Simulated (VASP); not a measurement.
# ReICl in VASP: notebook

Runs on ReICl. Level: PBE+U. Tasks: single point.

Program: VASP 6.6.1. These are calculated values, not measurements. Logs are shortened: lines on timing, memory, paths and dates and some standing lists are left out, and cuts for length are marked.

### 1 The cell of the first run

The cell holds a slab with vacuum, 3 atoms: a = 3.645 Å, b = 3.645 Å, c = 16.490 Å, α = 90.00°, β = 90.00°, γ = 120.00°.

### 2 Single point, PBE+U, collinear spin

INCAR

```
SYSTEM = ReICl
PREC = Accurate
ENCUT = 520
EDIFF = 1E-6
ISMEAR = -1
SIGMA = 0.05
LREAL = .FALSE.
LASPH = .TRUE.
NELM = 150
ALGO = Normal
ISIF = 2
LWAVE = .FALSE.
LCHARG = .FALSE.
ISPIN = 2
MAGMOM = 2 0 0
LORBIT = 11
LMAXMIX = 4
LDAU = .TRUE.
LDAUTYPE = 2
LDAUL = 2 -1 -1
LDAUU = 1.5 0 0
LDAUJ = 0 0 0
LDAUPRINT = 1
GGA = PE
NBANDS = 22
```

KPOINTS

```
Automatic mesh
0
G
  8 8 1
  0 0 0
```

POSCAR

```
ReICl
1.0
    3.6450143294      0.0000000000      0.0000000000
   -1.8225071647      3.1566750064      0.0000000000
    0.0000000000      0.0000000000     16.4900000000
Re Cl I
1 1 1
Direct
    0.0000000000      0.0000000000      0.5047268452
    0.3333333333      0.6666666667      0.6009862876
    0.3333333333      0.6666666667      0.3942868672
```

Potentials or basis: VASP PAW PBE potentials, release 64 (Re, Cl, I).

On the command line:

```bash
$ cat potpaw_PBE.64/Re/POTCAR potpaw_PBE.64/Cl/POTCAR potpaw_PBE.64/I/POTCAR > POTCAR
$ mpirun -np 1 vasp_std > vasp.out
```

OUTCAR:

```text
SYSTEM = ReICl
   PREC = Accurate
   ENCUT = 520
   EDIFF = 1E-6
   ISMEAR = -1
   LREAL = .FALSE.
   LASPH = .TRUE.
   NELM = 150
   ISIF = 2
   ISPIN = 2
   LORBIT = 11
   GGA = PE

 ion  position               nearest neighbor table
   1  0.000  0.000  0.505-   2 2.64   2 2.64   2 2.64   3 2.78   3 2.78   3 2.78
   2  0.333  0.667  0.601-   1 2.64   1 2.64   1 2.64
   3  0.333  0.667  0.394-   1 2.78   1 2.78   1 2.78

  LATTYP: Found a hexagonal cell.
 ALAT       =     3.6450143294
 C/A-ratio  =     4.5239877020

  Lattice vectors:

 A1 = (   3.6450143294,   0.0000000000,   0.0000000000)
 A2 = (  -1.8225071647,   3.1566750064,   0.0000000000)
 A3 = (   0.0000000000,   0.0000000000,  16.4900000000)

Analysis of symmetry for initial positions (statically):
=====================================================================
 Subroutine PRICEL returns:
 Original cell was already a primitive cell.

 Routine SETGRP: Setting up the symmetry group for a
 hexagonal supercell.

 Subroutine GETGRP returns: Found  6 space group operations
 (whereof  6 operations were pure point group operations)
 out of a pool of 24 trial point group operations.

The static configuration has the point symmetry C_3v.

Analysis of symmetry for dynamics (positions and initial velocities):
=====================================================================
 Subroutine PRICEL returns:
 Original cell was already a primitive cell.

 Routine SETGRP: Setting up the symmetry group for a
 hexagonal supercell.

 Subroutine GETGRP returns: Found  6 space group operations
 (whereof  6 operations were pure point group operations)
 out of a pool of 24 trial point group operations.

The dynamic configuration has the point symmetry C_3v.

Analysis of structural, dynamic, and magnetic symmetry:
=====================================================================
 Subroutine PRICEL returns:
 Original cell was already a primitive cell.

 Routine SETGRP: Setting up the symmetry group for a
 hexagonal supercell.

 Subroutine GETGRP returns: Found  6 space group operations
 (whereof  6 operations were pure point group operations)
 out of a pool of 24 trial point group operations.

The overall configuration has the point symmetry C_3v.

 Subroutine INISYM returns: Found  6 space group operations
 (whereof  6 operations are pure point group operations),
 and found     1 'primitive' translations

----------------------------------------------------------------------------------------

                                     Primitive cell

  volume of cell :     189.7360

  direct lattice vectors                    reciprocal lattice vectors
     3.645014329  0.000000000  0.000000000     0.274347344  0.158394513  0.000000000
    -1.822507165  3.156675006  0.000000000     0.000000000  0.316789026  0.000000000
     0.000000000  0.000000000 16.490000000     0.000000000  0.000000000  0.060642814

  length of vectors
     3.645014329  3.645014329 16.490000000     0.316789026  0.316789026  0.060642814

  position of ions in fractional coordinates (direct lattice)
     0.000000000  0.000000000  0.504726845
     0.333333333  0.666666667  0.600986288
     0.333333333  0.666666667  0.394286867

  ion indices of the primitive-cell ions
   primitive index   ion index
                 1           1
                 2           2
                 3           3

[... 65 lines left out ...]
   TEBEG  =    0.0;   TEEND  =   0.0 temperature during run
   PSTRESS=    0.0 pullay stress
   NELECT =      21.0000    total number of electrons
   NUPDOWN=      -1.0000    fix difference up-down
   EMIN   =  10.00;   EMAX   =-10.00  energy-range for DOS
   EFERMI =   0.00;   METHOD = LEGACY
   ISMEAR =    -1;   SIGMA  =   0.05  broadening in eV -4-tet -1-fermi 0-gaus
   EFERMI_NEDOS =   21; number of points for ismear=-14 and -15
   IALGO  =     38    algorithm
   IMIX   =      4    mixing-type and parameters
     AMIX     =   0.40;   BMIX     =  1.00
     AMIX_MAG =   1.60;   BMIX_MAG =  1.00
  volume/ion in A,a.u.               =      63.25       426.80
  Fermi-wavevector in a.u.,A,eV,Ry     =   0.786016  1.485355  8.405965  0.617821
  Thomas-Fermi vector in A             =   1.890469
   LORBIT       =     11    0 simple, 1 ext, 2 COOP (PROOUT), +10 PAW based schemes
 LDA+U is selected, type is set to LDAUTYPE =  2
   angular momentum for each species LDAUL =     2   -1   -1
   U (eV)           for each species LDAUU =   1.5  0.0  0.0
   J (eV)           for each species LDAUJ =   0.0  0.0  0.0
   GGA     = PE    functional components
   LHFCALC =     F    Hartree Fock is set to
   AEXX    =    0.0000 exact exchange contribution
   IVDW    =     0    specifies the selected vdW correction
   LEPSILON=     F    determine dielectric tensor
   LRPA    =     F    only Hartree local field effects (RPA)
 spin polarized calculation
  energy-cutoff  :      520.00
  volume of cell :      189.74
 maximum number of plane-waves:      5137
 NGX is ok and might be reduce to    28
   NGX = 13   NGY = 13   NGZ = 61

atom =   1  type =  1  l = 2

 onsite density matrix

spin component  1

  0.9830 -0.0000 -0.0000 -0.0321 -0.0000
 -0.0000  0.6190  0.0000 -0.0000 -0.0321
 -0.0000  0.0000  0.9930  0.0000 -0.0000
 -0.0321 -0.0000  0.0000  0.6190 -0.0000
 -0.0000 -0.0321 -0.0000 -0.0000  0.9830

spin component  2

  0.2007  0.0000 -0.0000  0.0177  0.0000
  0.0000  0.1501 -0.0000  0.0000  0.0177
 -0.0000 -0.0000  0.3508 -0.0000 -0.0000
  0.0177  0.0000 -0.0000  0.1501 -0.0000
  0.0000  0.0177 -0.0000 -0.0000  0.2007

 occupancies and eigenvectors

  o =  0.1446  v =  0.0000  0.0000  0.0000  0.0000  0.0000 -0.0000 -0.9538  0.0000  0.0000  0.3005      0.0000  0.0000  0.0000  0.0000  0.0000  0.0000  0.0000  0.0000  0.0000  0.0000
  o =  0.1446  v =  0.0000  0.0000  0.0000  0.0000  0.0000 -0.3005  0.0000 -0.0000  0.9538 -0.0000      0.0000  0.0000  0.0000  0.0000  0.0000  0.0000  0.0000  0.0000  0.0000  0.0000
  o =  0.2063  v =  0.0000  0.0000  0.0000  0.0000  0.0000  0.0007 -0.3005 -0.0000  0.0002 -0.9538      0.0000  0.0000  0.0000  0.0000  0.0000  0.0000  0.0000  0.0000  0.0000  0.0000
  o =  0.2063  v =  0.0000  0.0000  0.0000  0.0000  0.0000 -0.9538 -0.0002 -0.0000 -0.3005 -0.0007      0.0000  0.0000  0.0000  0.0000  0.0000  0.0000  0.0000  0.0000  0.0000  0.0000
  o =  0.3508  v =  0.0000  0.0000  0.0000  0.0000  0.0000  0.0000  0.0000 -1.0000  0.0000  0.0000      0.0000  0.0000  0.0000  0.0000  0.0000  0.0000  0.0000  0.0000  0.0000  0.0000
  o =  0.6162  v =  0.0000 -0.9962 -0.0000  0.0000 -0.0871  0.0000  0.0000  0.0000  0.0000  0.0000      0.0000  0.0000  0.0000  0.0000  0.0000  0.0000  0.0000  0.0000  0.0000  0.0000
  o =  0.6162  v =  0.0871  0.0000  0.0000  0.9962  0.0000  0.0000  0.0000  0.0000  0.0000  0.0000      0.0000  0.0000  0.0000  0.0000  0.0000  0.0000  0.0000  0.0000  0.0000  0.0000
  o =  0.9858  v =  0.0000 -0.0871  0.0000  0.0000  0.9962  0.0000  0.0000  0.0000  0.0000  0.0000      0.0000  0.0000  0.0000  0.0000  0.0000  0.0000  0.0000  0.0000  0.0000  0.0000
  o =  0.9858  v = -0.9962  0.0000  0.0000  0.0871  0.0000  0.0000  0.0000  0.0000  0.0000  0.0000      0.0000  0.0000  0.0000  0.0000  0.0000  0.0000  0.0000  0.0000  0.0000  0.0000
  o =  0.9930  v =  0.0000  0.0000  1.0000 -0.0000 -0.0000  0.0000  0.0000  0.0000  0.0000  0.0000      0.0000  0.0000  0.0000  0.0000  0.0000  0.0000  0.0000  0.0000  0.0000  0.0000

 number of electron      21.0000001 magnetization       3.0000462

 Free energy of the ion-electron system (eV)
  ---------------------------------------------------
  ext. energy  EPLUGINS =         0.00000000
  ---------------------------------------------------
  free energy    TOTEN  =       -12.00398111 eV

  energy without entropy =      -11.98876488  energy(sigma->0) =      -11.99637300

 E-fermi :  -0.1153     XC(G=0):  -4.4612

 val. band max:       -0.1472942283   @ k =   0.3750   0.1250   0.0000
 cond. band min:      -0.0518594447   @ k =   0.1250   0.1250   0.0000
 fundamental gap:      0.0954347836
 Fermi energy:        -0.1153052573

 spin component 1

 k-point     1 :       0.0000    0.0000    0.0000
  band No.  band energies     occupation
      1     -17.2212      1.00000
      2     -15.4454      1.00000
      3      -7.4813      1.00000
      4      -5.3122      1.00000
      5      -5.3122      1.00000
      6      -4.4280      1.00000
[... 239 lines left out ...]
     21       7.7530      0.00000
     22       8.3413      0.00000
 Fermi energy:        -0.1153052573

 spin component 2

 k-point     1 :       0.0000    0.0000    0.0000
  band No.  band energies     occupation
      1     -17.0769      1.00000
      2     -15.3643      1.00000
      3      -7.0218      1.00000
      4      -4.5335      1.00000
      5      -4.5335      1.00000
      6      -4.2959      1.00000
[... 239 lines left out ...]
     21       8.0298      0.00000
     22       8.5328      0.00000

------------------------ aborting loop because EDIFF is reached ----------------------------------------

  FORCE on cell =-STRESS in cart. coord.  units (eV):
  Direction    XX          YY          ZZ          XY          YZ          ZX
  --------------------------------------------------------------------------------------
  -------------------------------------------------------------------------------------
  Total       -0.1236144     -0.1236144      0.0298145     -0.0000000      0.0000000      0.0000000
  in kB       -1.0438304     -1.0438304      0.2517611     -0.0000000      0.0000000      0.0000000
  external PRESSURE =      -0.6119665 kB  Pullay stress =       0.0000000 kB

 VOLUME and BASIS-vectors are now :
 -----------------------------------------------------------------------------
  energy-cutoff  :      520.00
  volume of cell :      189.74
      direct lattice vectors                 reciprocal lattice vectors
     3.645014329  0.000000000  0.000000000     0.274347344  0.158394513  0.000000000
    -1.822507165  3.156675006  0.000000000     0.000000000  0.316789026  0.000000000
     0.000000000  0.000000000 16.490000000     0.000000000  0.000000000  0.060642814

 POSITION                                       TOTAL-FORCE (eV/Angst)
 -----------------------------------------------------------------------------------
      0.00000      0.00000      8.32295        -0.000000      0.000000      0.003677
     -0.00000      2.10445      9.91026        -0.000000     -0.000000      0.015109
     -0.00000      2.10445      6.50179         0.000000      0.000000     -0.018786
 -----------------------------------------------------------------------------------
    total drift:                                0.000000     -0.000000      0.000562

  FREE ENERGIE OF THE ION-ELECTRON SYSTEM (eV)
  ---------------------------------------------------
  free  energy   TOTEN  =       -12.0039811142 eV

  energy  without entropy=      -11.9887648790  energy(sigma->0) =      -11.99637300

 total charge

# of ion       s       p       d       tot
------------------------------------------
    1        0.357   0.308   5.181   5.846
    2        1.605   3.452   0.000   5.058
    3        1.520   2.704   0.076   4.300
--------------------------------------------------
tot          3.482   6.464   5.257  15.203

 magnetization (x)

# of ion       s       p       d       tot
------------------------------------------
    1        0.048   0.017   3.098   3.162
    2        0.011   0.070   0.000   0.081
    3        0.010   0.001   0.020   0.032
--------------------------------------------------
tot          0.069   0.088   3.118   3.275
```

It took 4 min on 1 thread of AMD EPYC 7R43 (Zen 3), shared host; peak memory 0.37 GiB.

What came out:

```yaml
Free_energy: -12.0040 eV
Largest_force: 0.019 eV/Å
Band_gap_on_the_k_mesh: zero (filled and empty bands overlap)
Net_moment: 3.00 μB per cell
Site_moments: Re +3.16; Cl +0.08; I +0.03 μB
Valence_electrons_inside_the_program's_atomic_spheres: Re 5.85; Cl 5.06; I 4.30
```

Forces in eV/Å, atoms in the order of the input:
```
Re   0.000  0.000  0.004
Cl   0.000  0.000  0.015
I    0.000  0.000 -0.019
```

Levels at points of the mesh, in eV from the Fermi level:
Spin up:
```csv
k point,band 9,band 10,band 11,band 12,band 13,band 14,band 15,band 16
"(0.00, 0.00, 0.00)",-2.73,-1.21,-1.21,-0.12,-0.12,1.15,3.26,3.90
"(0.50, 0.00, 0.00)",-3.06,-1.47,-1.31,0.17,0.43,1.50,4.21,4.88
```
Spin down:
```
           k point  band 7  band 8  band 9  band 10  band 11  band 12
(0.00, 0.00, 0.00)   -2.77   -2.77   -0.71     0.84     0.84     1.25
(0.50, 0.00, 0.00)   -3.96   -3.56   -1.27     1.33     1.56     1.72
```

Eigenvalues of the final occupation matrices:
```tsv
site	spin	trace	eigenvalues
site 1 d	1	4.20	0.62 0.62 0.99 0.99 0.99
site 1 d	2	1.05	0.14 0.14 0.21 0.21 0.35
```

Caveat: spin-orbit coupling is left out, which moves the levels of the heavy elements.

### 3 Single point, PBE+U, collinear spin

This run uses another cell than the first one.

INCAR

```
PREC = Accurate ; ENCUT = 520
EDIFF = 1E-6 ; ISMEAR = -1
SIGMA = 0.05 ; LREAL = F
LASPH = T ; NELM = 150
ALGO = Normal ; ISIF = 2
LWAVE = F ; LCHARG = F
ISPIN = 2 ; MAGMOM = 2 0 0
LORBIT = 11 ; LMAXMIX = 4
LDAU = T ; LDAUTYPE = 2
LDAUL = 2 -1 -1 ; LDAUU = 1.5 0 0
LDAUJ = 0 0 0 ; LDAUPRINT = 1
GGA = PE ; NBANDS = 22
```

KPOINTS

```
Automatic mesh
0
Gamma
  8 8 1
```

POSCAR

```
ReICl
1.0
    3.6378922654      0.0000000000      0.0000000000
   -1.8189461327      3.1505071181      0.0000000000
    0.0000000000      0.0000000000     16.4900000000
Re Cl I
1 1 1
Direct
    0.0000000000      0.0000000000      0.5044891813
    0.3333333333      0.6666666667      0.6012510053
    0.3333333333      0.6666666667      0.3942598134
```

Potentials or basis: VASP PAW PBE potentials, release 64 (Re, Cl, I).

On the command line:

```bash
$ cat potpaw_PBE.64/Re/POTCAR potpaw_PBE.64/Cl/POTCAR potpaw_PBE.64/I/POTCAR > POTCAR
$ mpirun -np 1 vasp_std > vasp.out
```

Wall time 3.5 min (1 thread of AMD EPYC 7R43 (Zen 3), shared host); peak memory 0.37 GiB.

The run converged. Its results:

```yaml
Free_energy: -12.0041 eV
Largest_force: 0.067 eV/Å
Band_gap_on_the_k_mesh: zero (filled and empty bands overlap)
Net_moment: 3.00 μB per cell
Site_moments: Re +3.16; Cl +0.08; I +0.03 μB
Valence_electrons_inside_the_program's_atomic_spheres: Re 5.85; Cl 5.06; I 4.30
```

Forces in eV/Å, atoms in the order of the input:
```
Re   0.000  0.000  0.067
Cl   0.000  0.000 -0.003
I    0.000  0.000 -0.063
```

Levels at points of the mesh, in eV from the Fermi level:
Spin up:
```csv
k point,band 10,band 11,band 12,band 13,band 14,band 15
"(0.00, 0.00, 0.00)",-1.24,-1.24,-0.11,-0.11,1.16,3.24
"(0.50, 0.00, 0.00)",-1.47,-1.30,0.17,0.43,1.49,4.20
```
Spin down:
```csv
k point,band 7,band 8,band 9,band 10,band 11,band 12
"(0.00, 0.00, 0.00)",-2.78,-2.78,-0.73,0.82,0.82,1.25
"(0.50, 0.00, 0.00)",-3.98,-3.58,-1.29,1.33,1.56,1.72
```

Eigenvalues of the final occupation matrices:
| site | spin | trace | eigenvalues |
| --- | --- | --- | --- |
| site 1 d | 1 | 4.20 | 0.62 0.62 0.98 0.98 0.99 |
| site 1 d | 2 | 1.05 | 0.15 0.15 0.21 0.21 0.35 |

Caveat: spin-orbit coupling is left out, which moves the levels of the heavy elements.
